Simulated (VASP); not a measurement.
VASP input:

File KPOINTS:
```
Automatic mesh
0
Gamma
6 6 6
0 0 0
```

**POSCAR**
```
FeO
1
    4.4166000000     2.2083000000     2.2083000000
    2.2083000000     4.4166000000     2.2083000000
    2.2083000000     2.2083000000     4.4166000000
Fe O
2 2
Direct
  0.0000000000   0.0000000000   0.0000000000
  0.5000000000   0.5000000000   0.5000000000
  0.2500000000   0.2500000000   0.2500000000
  0.7500000000   0.7500000000   0.7500000000
```

**INCAR**
```
SYSTEM = FeO
PREC = Accurate
ENCUT = 520
EDIFF = 1E-6
NELM = 100
ALGO = Normal
LREAL = .FALSE.
LASPH = .TRUE.
ISMEAR = 1
SIGMA = 0.2
GGA = PE
LMAXMIX = 4
ISPIN = 2
MAGMOM = 4.0 -4.0 0.0 0.0
LORBIT = 10
LWAVE = .FALSE.
LCHARG = .FALSE.
ISIF = 2
```

POTCAR, in this order: Fe O (PBE.64 set). Program: vasp_std.

### Question
Apart from the use of plain PBE without a Hubbard U, one choice in this input is risky. Which, and does it do harm here?

### Answer
The risk: Methfessel-Paxton smearing was used on FeO, which is an insulator in reality. Here it does little harm, because plain PBE without a Hubbard U makes this cell a metal: the run (PBE GGA, plane waves, VASP's PBE PAW potentials (set 64)) converges to nearly the same energy (-7.4173 against -7.4178 eV/atom) and pressure as with Gaussian smearing of 0.05 eV. With a gap in the bands, Gaussian smearing or the tetrahedron method would be the safe choice.
### OSZICAR
```
       N       E                     dE             d eps       ncg     rms          rms(c)
DAV:   1     0.257657610254E+03    0.25766E+03   -0.13920E+04  2328   0.185E+03
DAV:   2     0.102705817443E+02   -0.24739E+03   -0.23933E+03  2320   0.400E+02
DAV:   3    -0.334058558671E+02   -0.43676E+02   -0.41955E+02  3696   0.170E+02
DAV:   4    -0.355162430588E+02   -0.21104E+01   -0.19950E+01  3162   0.342E+01
DAV:   5    -0.355654298630E+02   -0.49187E-01   -0.48941E-01  3278   0.471E+00    0.207E+01
DAV:   6    -0.317809860341E+02    0.37844E+01   -0.88073E+01  3634   0.115E+02    0.279E+01
DAV:   7    -0.295683455923E+02    0.22126E+01   -0.17464E+01  3970   0.852E+01    0.115E+01
DAV:   8    -0.297102110970E+02   -0.14187E+00   -0.17757E+00  2440   0.118E+01    0.721E+00
DAV:   9    -0.296742577680E+02    0.35953E-01   -0.52007E-01  4082   0.126E+01    0.190E+00
DAV:  10    -0.296695151497E+02    0.47426E-02   -0.14027E-01  3334   0.880E+00    0.501E-01
DAV:  11    -0.296701135366E+02   -0.59839E-03   -0.38239E-02  3598   0.226E+00    0.192E-01
DAV:  12    -0.296702265007E+02   -0.11296E-03   -0.13571E-03  3270   0.410E-01    0.983E-02
DAV:  13    -0.296702964681E+02   -0.69967E-04   -0.27406E-04  3274   0.210E-01    0.682E-02
DAV:  14    -0.296703022553E+02   -0.57872E-05   -0.16510E-04  3776   0.169E-01    0.291E-02
DAV:  15    -0.296703141565E+02   -0.11901E-04   -0.66116E-05  3664   0.833E-02    0.219E-02
DAV:  16    -0.296703145081E+02   -0.35155E-06   -0.68559E-06  2562   0.481E-02
   1 F= -.29670315E+02 E0= -.29669335E+02  d E =-.293967E-02  mag=    -0.0000
```

The compound is FeO in the rock salt, AFM-II order structure. The cell was not relaxed at this level.
